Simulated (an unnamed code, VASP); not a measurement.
**Cross-check of HfS2 between VASP and the unnamed code**

Aim: how closely do two programs agree when they are given the same cell, functional and k mesh? The structure shown is the start of the unnamed-code relaxation below; VASP solves that cell, so the two are compared at the walk's first step.

Main program and level: unnamed code; plane waves, with VASP 6.6.1 beside it; PBE.

## 1. Starting point

The cell holds 3 atoms: 1 Hf and 2 S. Cell: a = 3.615 Å, b = 3.615 Å, c = 29.504 Å, α = 90.0°, β = 90.0°, γ = 120.0°. Vacuum lies along c.

Coordinates:

```cif
data_structure
_symmetry_space_group_name_H-M 'P 1'
_symmetry_Int_Tables_number 1
_cell_length_a 3.6154
_cell_length_b 3.6154
_cell_length_c 29.5040
_cell_angle_alpha 90.000
_cell_angle_beta 90.000
_cell_angle_gamma 120.000
_cell_volume 333.98
loop_
_atom_site_label
_atom_site_type_symbol
_atom_site_fract_x
_atom_site_fract_y
_atom_site_fract_z
_atom_site_occupancy
Hf1 Hf 0.00000 0.00000 0.33894 1
S2 S 0.33333 0.66667 0.38796 1
S3 S 0.66667 0.33333 0.28992 1
```

## 2. The unnamed code: relaxation, PBE

The unnamed code runs on its PAW soft_1 files.

The two programs are compared at the cell with which this relaxation starts, whose forces are those of its first step.

input.yaml reads:

```yaml
crystal:
  lattice:
    - [3.6154089958, 0.0, 0.0]
    - [-1.8077044979, 3.1310360355, 0.0]
    - [0.0, 0.0, 29.504]
  atoms:
    - { symbol: Hf, position: [0.0, 0.0, 0.3389370933] }
    - { symbol: S, position: [0.3333333333, 0.6666666667, 0.3879577897] }
    - { symbol: S, position: [0.6666666667, 0.3333333333, 0.2899163969] }
  periodic: [true, true, false]
kpoints:
  mp_grid: { grid: [9, 9, 1] }
hamiltonian:
  xc: pbe
  pseudopotentials: { kind: paw, paw: { folder: soft_1 } }
scf:
  occupations: { method: gaussian, width: 0.02 }
output:
  forces: true
  stress: true
  eigenvalues: true
relax:
  adjacent_minimum: "off"
  f_tol: 0.001
  max_steps: 60
```

Launch:

```bash
> dft run input.yaml --threads 4 --pin off --max-ram 16384MiB --backend cpu --events-out ev --progress --plain --runs-dir out
```

Numbers of over 12 decimals in the logs are rounded to 6 here.

Output:

```text
Warning: output.stress: scf.convergence.dr2_threshold = 1e-9 eV (the default of a walk held to its f_tol) is looser than the 3e-10 eV advised for a printed stress (1e-10 eV for each atom of the cell: 3). What an SCF threshold leaves in a stress goes as its square root, and in the free energy as the threshold itself, and one threshold admits the most on a small cell: [figures from the program's tests cut] Every solve  [...]
Engine: dft, aarch64-unknown-linux-gnu
Pseudopotentials: kind: paw
Pseudopotential: Hf, paw, valence charge 26, recommended cutoff 420 eV (normal), soft_1/Hf.paw
Pseudopotential: S, paw, valence charge 6, recommended cutoff 420 eV (normal), soft_1/S.paw
Functional definition: PBE
  parameter kappa = 0.804
  parameter beta = 0.066725
  exchange = pbe_x(kappa = kappa, mu = beta*pi^2/3)
  correlation = pbe_c(beta = beta)
Crystal: 3 atoms, lattice volume = 333.985 Å³
Basis set: ecut = 420 eV, 6423 PW (Γ), exchange–correlation on 50×50×400 points (8 copies of the dense FFT grid, shifted against one another)
Bands: 23, of which v1, the nominal top of the filled ones, is band 19 counted from 1 (18 counted from 0)
Symmetry: 12 space group operations
Space group: P-3m1 (ITA 164), of the structure as read, at distance tolerance 6.9e-5 Å
k-points: 12 of 81
Non-local potential: Hf, projectors of the file, l = 0: 3, l = 1: 2, l = 2: 2, l = 3: 3
Non-local potential: S, projectors of the file, l = 0: 2, l = 1: 2, l = 2: 1
PAW form: soft (Blöchl's): semilocal exchange-correlation on the pseudo side does not see the compensation charge
PAW one-centre angular grid: Hf, 590 points (default); XC on 64 Gauss nodes
PAW one-centre angular grid: S, 110 points (default); XC on 64 Gauss nodes
Initial density: superposition of atomic densities (neutral atoms: chi_scale 0, normalization atom)
Initial wavefunctions: pseudopotential atomic-orbital guess
Functional: x = pbe(κ = 0.804, μ = 0.219515), c = pbe(β = 0.066725)
SCF iter   1: F=—  HF=-17531.928339 eV  |F-HF|=—  |Δ(HF+E_count)|=         —  Δρ=2.38e-2  dr2=3.01e0  ethr=3.10e-3  ⟨swp⟩=16.7  Hψ=2348  notcnv=0
preconditioner: auto → none  [insulator: Δε(μ)=2.201 eV  Ē_g=11.554 eV  σ=0.020 eV  W_gap=1.00  n_scr=16 (ndim 8)  ℏωp=11.1 eV  f_vac=0.773  D(μ)=0.00/eV (n_scr^D=0)  ε∞_Penn≈1.9]
SCF iter   2: F=—  HF=-17531.232897 eV  |F-HF|=—  |Δ(HF+E_count)|=   6.95e-1  Δρ=1.25e-2  dr2=9.56e-1  ethr=3.10e-3  ⟨swp⟩=4.2  Hψ=816  notcnv=0
SCF iter   3: F=—  HF=-17531.080829 eV  |F-HF|=—  |Δ(HF+E_count)|=   1.52e-1  Δρ=6.21e-3  dr2=2.56e-1  ethr=2.51e-3  ⟨swp⟩=4.5  Hψ=717  notcnv=0
SCF iter   4: F=—  HF=-17531.037034 eV  |F-HF|=—  |Δ(HF+E_count)|=   4.38e-2  Δρ=3.11e-3  dr2=2.59e-2  ethr=6.73e-4  ⟨swp⟩=3.8  Hψ=626  notcnv=0
SCF iter   5: F=—  HF=-17531.038568 eV  |F-HF|=—  |Δ(HF+E_count)|=   1.53e-3  Δρ=9.48e-4  dr2=1.66e-3  ethr=6.80e-5  ⟨swp⟩=3.8  Hψ=698  notcnv=0
SCF iter   6: F=—  HF=-17531.037897 eV  |F-HF|=—  |Δ(HF+E_count)|=   6.71e-4  Δρ=2.49e-4  dr2=2.38e-4  ethr=4.37e-6  ⟨swp⟩=3.1  Hψ=636  notcnv=0
SCF iter   7: F=—  HF=-17531.037873 eV  |F-HF|=—  |Δ(HF+E_count)|=   2.39e-5  Δρ=9.93e-5  dr2=6.12e-5  ethr=6.27e-7  ⟨swp⟩=3.2  Hψ=626  notcnv=0
SCF iter   8: F=—  HF=-17531.037839 eV  |F-HF|=—  |Δ(HF+E_count)|=   3.39e-5  Δρ=3.56e-5  dr2=7.58e-6  ethr=1.61e-7  ⟨swp⟩=3.4  Hψ=590  notcnv=0
SCF iter   9: F=—  HF=-17531.037838 eV  |F-HF|=—  |Δ(HF+E_count)|=   1.49e-6  Δρ=6.39e-6  dr2=2.87e-7  ethr=2.00e-8  ⟨swp⟩=2.9  Hψ=562  notcnv=0
SCF iter  10: F=-17531.037838 eV  HF=-17531.037838 eV  |F-HF|=7.00e-9  |Δ(HF+E_count)|=   7.52e-8  Δρ=9.20e-7  dr2=5.46e-9  ethr=2.63e-10  ⟨swp⟩=11.0  Hψ=1842  notcnv=0
SCF 1 converged in 10 iterations: F = -17531.037838 eV  dr2 = 5.46e-9
  greatest PAW one-centre occupation: 0.999 electrons in one spin orbital (limit 2), on the Hf atom at site 0 (counted from 0), in its partial waves of l = 0
relax step   1: F+E_penalty+E_count = -17531.03783757 eV  Δ(F+E_penalty+E_count) = +0.000e0 eV  max|allowed force component| = 1.999e-1 eV/Å  Δτ_max = 0.0000 Å  (10 SCF iters, dr2 threshold 1.00e-7 eV, accepted)
[...]
relax step   2: F+E_penalty+E_count = -17531.03733733 eV  Δ(F+E_penalty+E_count) = +5.002e-4 eV  max|allowed force component| = 2.122e-1 eV/Å  Δτ_max = 0.0342 Å  (6 SCF iters, dr2 threshold 2.50e-6 eV, rejected (line search))
[...]
relax step   3: F+E_penalty+E_count = -17531.04111652 eV  Δ(F+E_penalty+E_count) = -3.279e-3 eV  max|allowed force component| = 4.442e-3 eV/Å  Δτ_max = 0.0161 Å  (6 SCF iters, dr2 threshold 1.00e-7 eV, accepted)
[...]
relax step   4: F+E_penalty+E_count = -17531.04111819 eV  Δ(F+E_penalty+E_count) = -1.668e-6 eV  max|allowed force component| = 2.253e-5 eV/Å  Δτ_max = 0.0004 Å  (4 SCF iters, dr2 threshold 1.23e-9 eV, accepted)
[...]
relax step   5: F+E_penalty+E_count = -17531.04111819 eV  Δ(F+E_penalty+E_count) = -1.237e-10 eV  max|allowed force component| = 3.727e-5 eV/Å  Δτ_max = 0.0000 Å  (2 SCF iters, accepted)
SCF converged after 2 iterations
Free energy (F): -17531.041118 eV
Harris-Foulkes:  -17531.041118 eV  (|F-HF|=2.36e-10)
Internal energy: -17531.041118 eV  (E = F + TS)
E sigma→0 (E₀):  -17531.041118 eV
Fermi energy:    -5.725041 eV
--- Per-component energies (eV) ---
  E_band       = -789.778388
  E_kinetic    = 615.792242
  E_local      = -80038.981035  (includes V_loc(G=0)·N_el)
  E_nonlocal   = 130.020473
  E_hartree    = 39500.737952
  E_xc         = -443.729489
  E_vxc        = -419.305624  (∫ρ·V_xc dr)
  E_paw        = -8914.773727  (= ΣΔE_a)
  E_vpaw       = -78.777768  (= ΣTr[D̂ρ^β])
  E_aug_tail   = 0.000081  (compensation charges beyond the density's cutoff)
  E_ewald      = 31619.892384
  E_smearing   = -0.000000  (= −TS)
  E_closure    = -0.000000  (closes the sum)
  Σ components = -17531.041118   (vs F -17531.041118, Δ=0.00e0)
--- Forces (eV/Å), atoms counted from 1 ---
  atom   1  Hf    -0.00000000     0.00000000     0.00000000
  atom   2  S      0.00000000     0.00000000    -0.00003727
  atom   3  S      0.00000000    -0.00000000     0.00003727
  max |Σ_I F_I| component: 7.89e-31 eV/Å
--- 2D stress c σ (N/m, compression-positive) ---
        0.983051       0.000000       0.000000
        0.000000       0.983051       0.000000
        0.000000       0.000000       0.000000
  P = ½ c Tr σ = 0.9831 N/m
--- Band table (eV; the first three rows and the last of 12) ---
  k-point 0: bands = [... 15 lower, -8.9241, -7.2738, -6.3265, -6.3265, -4.2734, -4.2734, -3.5981, -1.0375]
  k-point 1: bands = [... 15 lower, -8.8527, -7.1641, -7.0046, -6.6531, -4.2871, -3.8587, -3.3259, -1.2756]
  k-point 2: bands = [... 15 lower, -8.7140, -8.5051, -7.1369, -6.8697, -4.6157, -3.1507, -2.8177, -1.4221]
  k-point 11: bands = [... 15 lower, -9.7915, -8.2440, -8.2440, -8.1624, -3.4964, -2.7364, -2.7364, -0.4049]
--- Relaxed structure (5 steps of the walk, 4 accepted, 0 SCFs on fresh bases) ---
  F+E_penalty+E_count = -17531.04111819 eV   max|allowed force component| = 3.727e-5 eV/Å
  cell:  # Å, volume = 333.9846 Å³
    - [3.615409, 0.0, 0.0]
    - [-1.807704, 3.131036, 0.0]
    - [0.0, 0.0, 29.504]
  atoms:
    - { symbol: Hf, position: [0, 0, 0.338937] }
    - { symbol: S, position: [0.333333, 0.666667, 0.388516] }
    - { symbol: S, position: [0.666667, 0.333333, 0.289358] }
```

Elapsed: 7.1 s, on 4 threads of Arm Neoverse V2, shared host; peak memory 0.61 GiB.

In the SCF lines HF is the Harris–Foulkes energy and dr2 the Hartree energy of the density residual, in eV; the loop may stop once dr2 is under the threshold and the program's other checks hold. Hψ counts applications of the Hamiltonian.

## 3. VASP: single point, PBE, start cell, pair 1

The same cell, functional, mesh and smearing now go to VASP, with its own data sets.

Lines of VASP's logs that name or quote its potential files are left out.

INCAR reads:

```
SYSTEM = HfS2
PREC = Accurate
ENCUT = 400
EDIFF = 1E-06
NELM = 120
ISMEAR = 0
SIGMA = 0.02
LREAL = .FALSE.
ALGO = Normal
GGA = PE
NBANDS = 17
LASPH = .TRUE.
LORBIT = 11
LWAVE = .FALSE.
LCHARG = .FALSE.
ISIF = 2
LDIPOL = .TRUE.
IDIPOL = 3
DIPOL = 0.5 0.5 0.339
LVHAR = .TRUE.
GGA_COMPAT = .FALSE.
EFERMI = MIDGAP
NELMDL = -8
KPAR = 2
```

POSCAR reads:

```
HfS2
1.0
    3.6154089958      0.0000000000      0.0000000000
   -1.8077044979      3.1310360355      0.0000000000
    0.0000000000      0.0000000000     29.5040000000
Hf S
1 2
Direct
    0.0000000000      0.0000000000      0.3389370933
    0.3333332763      0.6666665527      0.3879578023
    0.6666665803      0.3333334360      0.2899163842
```

KPOINTS reads:

```
Automatic mesh
0
Gamma
9 9 1
0 0 0
```

Potentials, in the order of the species: Hf_pv and S (PBE family, release 64).

Launch:

```bash
> mpirun -np 2 vasp_std
```

Output:

```text
[banner, memory and clock lines left out]
running    2 mpi-ranks, on    1 nodes
 distrk:  each k-point on    1 cores,    2 groups
 distr:  one band on    1 cores,    1 groups

 POSCAR found type information on POSCAR HfS
 POSCAR found :  2 types and       3 ions
 LDA part: xc-table for (Slater+PW92), standard interpolation
 POSCAR, INCAR and KPOINTS ok, starting setup
 FFT: planning ... GRIDC
 FFT: planning ... GRID_SOFT
 FFT: planning ... GRID
 WAVECAR not read
 entering main loop
       N       E                     dE             d eps       ncg     rms          rms(c)
DAV:   1     0.108285805798E+03    0.10829E+03   -0.83150E+03   504   0.749E+02
DAV:   2    -0.107551437760E+02   -0.11904E+03   -0.11605E+03   560   0.164E+02
DAV:   3    -0.245438596667E+02   -0.13789E+02   -0.13752E+02   547   0.554E+01
DAV:   4    -0.247441146211E+02   -0.20025E+00   -0.19980E+00   614   0.844E+00
DAV:   5    -0.247488595749E+02   -0.47450E-02   -0.47419E-02   576   0.122E+00
DAV:   6    -0.247490712878E+02   -0.21171E-03   -0.21157E-03   624   0.256E-01
DAV:   7    -0.247490801750E+02   -0.88873E-05   -0.88811E-05   592   0.479E-02
DAV:   8    -0.247490806488E+02   -0.47377E-06   -0.47353E-06   552   0.109E-02    0.500E+01
DAV:   9    -0.230272061240E+02    0.17219E+01   -0.49786E+00   478   0.106E+01    0.371E+01
DAV:  10    -0.230631434290E+02   -0.35937E-01   -0.25057E+00   546   0.894E+00    0.867E+00
DAV:  11    -0.229175696444E+02    0.14557E+00   -0.63169E-01   512   0.443E+00    0.259E+00
DAV:  12    -0.229160410133E+02    0.15286E-02   -0.46815E-02   595   0.130E+00    0.727E-01
DAV:  13    -0.229157479472E+02    0.29307E-03   -0.48108E-03   525   0.364E-01    0.394E-01
DAV:  14    -0.229154374277E+02    0.31052E-03   -0.53131E-04   590   0.126E-01    0.131E-01
[...]
DAV:  19    -0.229158662783E+02   -0.66914E-04   -0.41752E-06   560   0.646E-03    0.180E-02
DAV:  20    -0.229159071929E+02   -0.40915E-04   -0.73725E-07   489   0.327E-03    0.417E-03
DAV:  21    -0.229159371680E+02   -0.29975E-04   -0.16044E-06   497   0.425E-03    0.939E-03
DAV:  22    -0.229159523724E+02   -0.15204E-04   -0.43103E-07   420   0.203E-03    0.341E-03
DAV:  23    -0.229159591064E+02   -0.67340E-05   -0.20892E-07   442   0.157E-03    0.122E-03
DAV:  24    -0.229159639927E+02   -0.48863E-05   -0.13959E-07   470   0.101E-03    0.722E-04
DAV:  25    -0.229159654532E+02   -0.14606E-05   -0.24392E-08   477   0.434E-04    0.938E-04
DAV:  26    -0.229159664400E+02   -0.98672E-06   -0.99226E-09   432   0.268E-04
   1 F= -.22915966E+02 E0= -.22915966E+02  d E =0.000000E+00
```

From OUTCAR (step 3):

```text
ion  position               nearest neighbor table
   1  0.000  0.000  0.339-   2 2.54   3 2.54   3 2.54   2 2.54   2 2.54   3 2.54
   2  0.333  0.667  0.388-   1 2.54   1 2.54   1 2.54
   3  0.667  0.333  0.290-   1 2.54   1 2.54   1 2.54

  LATTYP: Found a hexagonal cell.
 ALAT       =     3.6154089958
 C/A-ratio  =     8.1606258197

 Subroutine GETGRP returns: Found 12 space group operations
 (whereof  6 operations were pure point group operations)

The static configuration has the point symmetry C_3v.
 The point group associated with its full space group is D_3d.

 Found     12 irreducible k-points:

   k-points           NKPTS =     12   k-points in BZ     NKDIM =     12   number of bands    NBANDS=     17

   dimension x,y,z NGX =    24 NGY =   24 NGZ =  192
   dimension x,y,z NGXF=    48 NGYF=   48 NGZF=  384

   ENCUT  =  400.0 eV  29.40 Ry    5.42 a.u.   5.90  5.90 48.11*2*pi/ulx,y,z

   NELECT =      22.0000    total number of electrons

 k-points in reciprocal lattice and weights: Automatic mesh
   0.00000000  0.00000000  0.00000000       0.012
   0.11111111 -0.00000000  0.00000000       0.074
   0.22222222 -0.00000000  0.00000000       0.074
   0.33333333  0.00000000  0.00000000       0.074
   0.44444444 -0.00000000  0.00000000       0.074
   0.11111111  0.11111111  0.00000000       0.074
   0.22222222  0.11111111  0.00000000       0.148
   0.33333333  0.11111111  0.00000000       0.148
   0.44444444  0.11111111  0.00000000       0.074
   0.22222222  0.22222222  0.00000000       0.074
   0.33333333  0.22222222  0.00000000       0.148
   0.33333333  0.33333333  0.00000000       0.025

 dipolmoment           0.000000      0.000000      0.000001 electrons x Angstroem

 average (electrostatic) potential at core
       1 -46.8503       2 -94.8001       3 -94.8001

 E-fermi :  -3.8039

 k-point     1 :       0.0000    0.0000    0.0000
  band No.  band energies     occupation
    ...
      7      -7.0627      2.00000
      8      -7.0627      2.00000
      9      -5.3571      2.00000
     10      -4.4373      2.00000
     11      -4.4373      2.00000
     12      -2.3593      0.00000
     13      -2.3593      0.00000
     14      -1.6324      0.00000
     15       0.9167      0.00000
     16       1.3323      0.00000
    ...

 k-point     2 :       0.1111   -0.0000    0.0000
  band No.  band energies     occupation
    ...
      7      -7.3543      2.00000
      8      -6.9899      2.00000
      9      -5.2725      2.00000
     10      -5.0825      2.00000
     11      -4.7632      2.00000
     12      -2.3652      0.00000
     13      -1.9406      0.00000
     14      -1.3612      0.00000
     15       0.6968      0.00000
     16       1.2640      0.00000
    ...

 k-point     3 :       0.2222   -0.0000    0.0000
  band No.  band energies     occupation
    ...
      7      -7.7046      2.00000
      8      -6.8450      2.00000
      9      -6.6053      2.00000
     10      -5.2474      2.00000
     11      -4.9357      2.00000
     12      -2.6811      0.00000
     13      -1.2249      0.00000
     14      -0.8551      0.00000
     15       0.5335      0.00000
     16       1.2859      0.00000
    ...

  Total        0.7646138      0.7646138      0.3651583      0.0000000      0.0000000      0.0000000
  in kB        3.6679748      3.6679748      1.7517229      0.0000000      0.0000000      0.0000000
  external PRESSURE =       3.0292241 kB  Pullay stress =       0.0000000 kB

  energy-cutoff  :      400.00
  volume of cell :      333.98
      direct lattice vectors                 reciprocal lattice vectors
     3.615408996  0.000000000  0.000000000     0.276593879  0.159691551  0.000000000
    -1.807704498  3.131036036  0.000000000     0.000000000  0.319383102  0.000000000
     0.000000000  0.000000000 29.504000000     0.000000000  0.000000000  0.033893709

 POSITION                                       TOTAL-FORCE (eV/Angst)
 -----------------------------------------------------------------------------------
      0.00000      0.00000     10.00000         0.000000     -0.000000      0.000000
     -0.00000      2.08736     11.44631        -0.000000      0.000000      0.135277
      1.80770      1.04368      8.55369         0.000000     -0.000000     -0.135277
 -----------------------------------------------------------------------------------
    total drift:                                0.000262      0.000019      0.000035

  FREE ENERGIE OF THE ION-ELECTRON SYSTEM (eV)
  ---------------------------------------------------
  free  energy   TOTEN  =       -22.9159664400 eV

  energy  without entropy=      -22.9159664400  energy(sigma->0) =      -22.91596644

 vacuum level on the upper side and lower side of the slab         1.908         1.908

 total charge
# of ion       s       p       d       tot
------------------------------------------
    1        0.313   6.532   1.441   8.285
    2        1.341   2.433   0.000   3.774
    3        1.341   2.433   0.000   3.774
--------------------------------------------------
tot          2.995  11.398   1.441  15.834

[... 3 further parts left out ...]
```

The run ends at a pressure of 0.30 GPa, with forces up to 0.14 eV/Å.

## 4. Differences

Known differences besides the potentials themselves: the unnamed code cuts the interaction across the vacuum, VASP repeats the sheet with a dipole correction (LDIPOL); the data sets hold 38 valence electrons in the unnamed code (on its PAW soft_1 files) and 22 in VASP; the cutoff is 420 eV in the unnamed code and 400 eV in VASP. Total energies have different zeros and are not compared.

Forces (eV/Å; atoms numbered as in POSCAR):

```
atom       unnamed x, y, z          VASP x, y, z
 Hf1   0.000, 0.000, 0.000   0.000, 0.000, 0.000
  S2   0.000, 0.000, 0.200   0.000, 0.000, 0.135
  S3  0.000, 0.000, -0.200  0.000, 0.000, -0.135
```

The forces differ by 30 meV/Å r.m.s., which is 47.8 % of the r.m.s. force of 0.064 eV/Å (both taken over all components). Where the cell holds vacuum, a pressure given here is an average over it and none of the material.

## 5. The unnamed code: relaxation, PBE

The two programs are compared at the cell with which this relaxation starts, whose forces are those of its first step.

The structure compared here is the start of the unnamed-code relaxation; VASP solves that cell, so the two are compared at the walk's first step.

Changes to input.yaml since step 2:

```diff
@@ -2,4 +2,4 @@
   lattice:
-    - [3.6154089958, 0.0, 0.0]
-    - [-1.8077044979, 3.1310360355, 0.0]
+    - [3.6884475614, 0.0, 0.0]
+    - [-1.8442237807, 3.1626626621, 0.0]
     - [0.0, 0.0, 29.504]
```

Launch:

```bash
> dft run input.yaml --threads 4 --pin off --max-ram 16384MiB --backend cpu --events-out ev --progress --plain --runs-dir out
```

Output:

```text
[...]
Crystal: 3 atoms, lattice volume = 344.173 Å³
Basis set: ecut = 420 eV, 6675 PW (Γ), exchange–correlation on 50×50×400 points (8 copies of the dense FFT grid, shifted against one another)
Bands: 23, of which v1, the nominal top of the filled ones, is band 19 counted from 1 (18 counted from 0)
Symmetry: 4 space group operations
[...]
--- Relaxed structure (4 steps of the walk, 3 accepted, 0 SCFs on fresh bases) ---
  F+E_penalty+E_count = -17531.04522647 eV   max|allowed force component| = 9.091e-5 eV/Å
  cell:  # Å, volume = 344.1735 Å³
    - [3.6884475614, 0.0, 0.0]
    - [-1.8442237807, 3.1626626621, 0.0]
    - [0.0, 0.0, 29.504]
  atoms:
    - { symbol: Hf, position: [0.0, 0.0, 0.338937] }
    - { symbol: S, position: [0.334030, 0.668061, 0.387678] }
    - { symbol: S, position: [0.665970, 0.331939, 0.290196] }
[key lines of the parts left out:]
SCF converged after 6 iterations
Free energy (F): -17531.045226 eV
Fermi energy:    -5.737774 eV
P = ½ c Tr σ = -0.4594 N/m
```

The job ended after 11 s (4 threads of Arm Neoverse V2, shared host; peak memory 0.68 GiB).

(Continued in part 2 of 2.)

[Lines on the potential files, build, host, timing and source positions are cut from VASP's logs without a mark.]

[Logs are printed without paths, hosts, clocks, repeated set-up lines and the standing remarks that a program may print on its own settings, such as how far it seeks lower states.]

[Hosts, paths, dates, database ids (printed as entryN), source tags and the programs' standing remarks are cut or masked in the printed files.]

[VASP runs that did not converge can be left out without a line of their own.]
